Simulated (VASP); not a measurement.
OSZICAR of a VASP run on MoTe$_{2}$:

File OSZICAR:
```
       N       E                     dE             d eps       ncg     rms          rms(c)
DAV:   1     0.328898588475E+03    0.32890E+03   -0.23352E+04  1554   0.112E+03
DAV:   2    -0.135189016011E+02   -0.34242E+03   -0.33640E+03  1536   0.269E+02
DAV:   3    -0.361848851979E+02   -0.22666E+02   -0.22310E+02  1454   0.602E+01
DAV:   4    -0.372273912126E+02   -0.10425E+01   -0.10382E+01  1728   0.120E+01
DAV:   5    -0.372487813994E+02   -0.21390E-01   -0.21351E-01  1537   0.193E+00    0.182E+01
DAV:   6    -0.366062844913E+02    0.64250E+00   -0.15254E+01  1370   0.173E+01    0.909E+00
DAV:   7    -0.364571416826E+02    0.14914E+00   -0.18429E+01  1397   0.159E+01    0.713E+00
DAV:   8    -0.357219559970E+02    0.73519E+00   -0.29423E+00  1487   0.727E+00    0.314E+00
DAV:   9    -0.357091053588E+02    0.12851E-01   -0.73865E-01  1663   0.343E+00    0.138E+00
DAV:  10    -0.356912571720E+02    0.17848E-01   -0.10399E-01  1562   0.140E+00    0.369E-01
DAV:  11    -0.356907505493E+02    0.50662E-03   -0.49911E-03  1605   0.380E-01    0.235E-01
DAV:  12    -0.356905939765E+02    0.15657E-03   -0.10007E-03  1310   0.130E-01    0.148E-01
DAV:  13    -0.356905389655E+02    0.55011E-04   -0.14639E-04  1456   0.569E-02    0.123E-01
DAV:  14    -0.356905042397E+02    0.34726E-04   -0.17957E-04  1514   0.624E-02    0.562E-02
DAV:  15    -0.356905506105E+02   -0.46371E-04   -0.11253E-04  1310   0.411E-02    0.159E-02
DAV:  16    -0.356906693452E+02   -0.11873E-03   -0.45168E-05  1243   0.238E-02    0.217E-02
DAV:  17    -0.356907692627E+02   -0.99917E-04   -0.26294E-05  1177   0.149E-02    0.204E-02
DAV:  18    -0.356908125197E+02   -0.43257E-04   -0.19645E-06   934   0.592E-03    0.128E-02
DAV:  19    -0.356908459089E+02   -0.33389E-04   -0.56707E-06   974   0.866E-03    0.254E-03
DAV:  20    -0.356908550029E+02   -0.90940E-05   -0.11848E-06   876   0.395E-03
   1 F= -.35690855E+02 E0= -.35690855E+02  d E =-.356909E+02
       N       E                     dE             d eps       ncg     rms          rms(c)
DAV:   1    -0.367324705123E+02   -0.10416E+01   -0.36058E+01  1178   0.399E+01    0.535E+00
DAV:   2    -0.361742296401E+02    0.55824E+00   -0.22105E+00  1382   0.703E+00    0.290E+00
DAV:   3    -0.360503403868E+02    0.12389E+00   -0.65232E-01  1484   0.402E+00    0.186E+00
DAV:   4    -0.359989804895E+02    0.51360E-01   -0.20509E-01  1519   0.200E+00    0.661E-01
DAV:   5    -0.359970840137E+02    0.18965E-02   -0.27677E-02  1617   0.726E-01    0.397E-01
DAV:   6    -0.359959249886E+02    0.11590E-02   -0.11548E-02  1520   0.440E-01    0.398E-01
DAV:   7    -0.359958464862E+02    0.78502E-04   -0.30112E-03  1487   0.213E-01    0.111E-01
DAV:   8    -0.359963895336E+02   -0.54305E-03   -0.41507E-04  1223   0.847E-02    0.823E-02
DAV:   9    -0.359968248650E+02   -0.43533E-03   -0.20431E-04  1194   0.540E-02    0.335E-02
DAV:  10    -0.359974076042E+02   -0.58274E-03   -0.34034E-04  1152   0.560E-02    0.223E-02
DAV:  11    -0.359976791275E+02   -0.27152E-03   -0.11342E-04  1168   0.318E-02    0.253E-02
DAV:  12    -0.359977613671E+02   -0.82240E-04   -0.34720E-05  1187   0.147E-02    0.176E-02
DAV:  13    -0.359977819807E+02   -0.20614E-04   -0.76073E-06   966   0.727E-03    0.811E-03
DAV:  14    -0.359977886208E+02   -0.66401E-05   -0.50922E-06   964   0.493E-03
   2 F= -.35997789E+02 E0= -.35997789E+02  d E =-.306934E+00
       N       E                     dE             d eps       ncg     rms          rms(c)
DAV:   1    -0.360000566931E+02   -0.22747E-02   -0.67212E-02  1206   0.174E+00    0.236E-01
DAV:   2    -0.359988773723E+02    0.11793E-02   -0.55494E-03  1474   0.340E-01    0.165E-01
DAV:   3    -0.359985932908E+02    0.28408E-03   -0.16074E-03  1496   0.187E-01    0.863E-02
DAV:   4    -0.359984513542E+02    0.14194E-03   -0.45113E-04  1384   0.990E-02    0.409E-02
DAV:   5    -0.359984418941E+02    0.94601E-05   -0.66052E-05  1318   0.329E-02
   3 F= -.35998442E+02 E0= -.35998442E+02  d E =-.307587E+00
       N       E                     dE             d eps       ncg     rms          rms(c)
DAV:   1    -0.360497241459E+02   -0.51273E-01   -0.19666E+00  1178   0.842E+00    0.175E+00
DAV:   2    -0.360282309137E+02    0.21493E-01   -0.12862E-01  1239   0.175E+00    0.742E-01
DAV:   3    -0.360231943758E+02    0.50365E-02   -0.16744E-02  1433   0.676E-01    0.268E-01
DAV:   4    -0.360214862233E+02    0.17082E-02   -0.98105E-03  1513   0.426E-01    0.368E-01
DAV:   5    -0.360208849190E+02    0.60130E-03   -0.32075E-03  1508   0.240E-01    0.466E-02
DAV:   6    -0.360208467154E+02    0.38204E-04   -0.22134E-04  1384   0.660E-02    0.565E-02
DAV:   7    -0.360208424783E+02    0.42371E-05   -0.28301E-05  1116   0.210E-02
   4 F= -.36020842E+02 E0= -.36020842E+02  d E =-.224006E-01
       N       E                     dE             d eps       ncg     rms          rms(c)
DAV:   1    -0.363087126050E+02   -0.28787E+00   -0.17515E+01  1178   0.251E+01    0.553E+00
DAV:   2    -0.361220949980E+02    0.18662E+00   -0.11694E+00  1247   0.531E+00    0.231E+00
DAV:   3    -0.360762721779E+02    0.45823E-01   -0.15172E-01  1418   0.205E+00    0.830E-01
DAV:   4    -0.360604281325E+02    0.15844E-01   -0.80169E-02  1497   0.124E+00    0.111E+00
DAV:   5    -0.360552647723E+02    0.51634E-02   -0.23439E-02  1499   0.666E-01    0.167E-01
DAV:   6    -0.360549295569E+02    0.33522E-03   -0.14665E-03  1536   0.172E-01    0.179E-01
DAV:   7    -0.360546752024E+02    0.25435E-03   -0.30380E-04  1261   0.596E-02    0.322E-02
DAV:   8    -0.360546321082E+02    0.43094E-04   -0.92965E-05  1382   0.425E-02    0.219E-02
DAV:   9    -0.360546791145E+02   -0.47006E-04   -0.26370E-05  1143   0.190E-02    0.103E-02
DAV:  10    -0.360547905247E+02   -0.11141E-03   -0.64996E-05  1194   0.247E-02    0.585E-03
DAV:  11    -0.360548490992E+02   -0.58575E-04   -0.49586E-06   901   0.893E-03    0.353E-03
DAV:  12    -0.360549025532E+02   -0.53454E-04   -0.52422E-06   906   0.670E-03    0.155E-03
DAV:  13    -0.360549215687E+02   -0.19015E-04   -0.15661E-06   809   0.373E-03    0.100E-03
DAV:  14    -0.360549340209E+02   -0.12452E-04   -0.61415E-07   715   0.268E-03    0.629E-04
DAV:  15    -0.360549360989E+02   -0.20780E-05   -0.80605E-07   772   0.183E-03
   5 F= -.36054936E+02 E0= -.36054936E+02  d E =-.564942E-01
       N       E                     dE             d eps       ncg     rms          rms(c)
DAV:   1    -0.360624973063E+02   -0.75633E-02   -0.47705E-01  1178   0.412E+00    0.869E-01
DAV:   2    -0.360573458864E+02    0.51514E-02   -0.30259E-02  1224   0.853E-01    0.353E-01
DAV:   3    -0.360561692205E+02    0.11767E-02   -0.34365E-03  1417   0.318E-01    0.135E-01
DAV:   4    -0.360557460229E+02    0.42320E-03   -0.21579E-03  1453   0.202E-01    0.176E-01
DAV:   5    -0.360556178803E+02    0.12814E-03   -0.66444E-04  1525   0.111E-01    0.219E-02
DAV:   6    -0.360556102947E+02    0.75856E-05   -0.48266E-05  1243   0.315E-02
   6 F= -.36055610E+02 E0= -.36055610E+02  d E =-.571684E-01
       N       E                     dE             d eps       ncg     rms          rms(c)
DAV:   1    -0.360959682868E+02   -0.40350E-01   -0.23897E+00  1178   0.111E+01    0.145E+00
DAV:   2    -0.360667873504E+02    0.29181E-01   -0.18496E-01  1451   0.216E+00    0.896E-01
DAV:   3    -0.360589100554E+02    0.78773E-02   -0.34258E-02  1527   0.892E-01    0.351E-01
DAV:   4    -0.360552462400E+02    0.36638E-02   -0.11777E-02  1391   0.500E-01    0.257E-01
DAV:   5    -0.360551011272E+02    0.14511E-03   -0.17223E-03  1563   0.160E-01    0.130E-01
DAV:   6    -0.360548444725E+02    0.25665E-03   -0.13356E-03  1500   0.151E-01    0.466E-02
DAV:   7    -0.360547629541E+02    0.81518E-04   -0.26040E-04  1261   0.638E-02    0.448E-02
DAV:   8    -0.360547700078E+02   -0.70537E-05   -0.23153E-05  1141   0.194E-02
   7 F= -.36054770E+02 E0= -.36054770E+02  d E =0.840287E-03
       N       E                     dE             d eps       ncg     rms          rms(c)
DAV:   1    -0.360698509406E+02   -0.15088E-01   -0.74449E-01  1178   0.617E+00    0.790E-01
DAV:   2    -0.360610583185E+02    0.87926E-02   -0.53449E-02  1405   0.118E+00    0.462E-01
DAV:   3    -0.360588513025E+02    0.22070E-02   -0.92031E-03  1558   0.478E-01    0.190E-01
DAV:   4    -0.360578341521E+02    0.10172E-02   -0.34626E-03  1385   0.267E-01    0.134E-01
DAV:   5    -0.360577814777E+02    0.52674E-04   -0.43893E-04  1393   0.809E-02    0.591E-02
DAV:   6    -0.360577195173E+02    0.61960E-04   -0.32290E-04  1514   0.763E-02    0.261E-02
DAV:   7    -0.360577090346E+02    0.10483E-04   -0.66157E-05  1306   0.338E-02    0.210E-02
DAV:   8    -0.360577290346E+02   -0.20000E-04   -0.43668E-06   771   0.102E-02    0.119E-02
DAV:   9    -0.360577637428E+02   -0.34708E-04   -0.54965E-06   863   0.739E-03    0.508E-03
DAV:  10    -0.360577829909E+02   -0.19248E-04   -0.14486E-06   758   0.435E-03    0.231E-03
DAV:  11    -0.360578163529E+02   -0.33362E-04   -0.63496E-06   900   0.526E-03    0.226E-03
DAV:  12    -0.360578246179E+02   -0.82650E-05   -0.11005E-06   729   0.317E-03
   8 F= -.36057825E+02 E0= -.36057825E+02  d E =-.221432E-02
```

**Question.** Which electronic solver shows in the log?

**Answer.** It is blocked Davidson (ALGO = Normal, or the opening steps of other solvers). The INCAR had ALGO = Normal.

**Question.** Can the final energy be trusted as converged?

**Answer.** The run converged. It stopped with EDIFF = 1E-5, NELM = 100, NSW = 50 and EDIFFG = -0.03 after 8 ionic steps (PBE GGA, plane waves, VASP's PBE PAW potentials (set 64)).

The cell is a bilayer (two MoTe2 layers, six atoms) with vacuum, built from MoTe2 (2H layered).
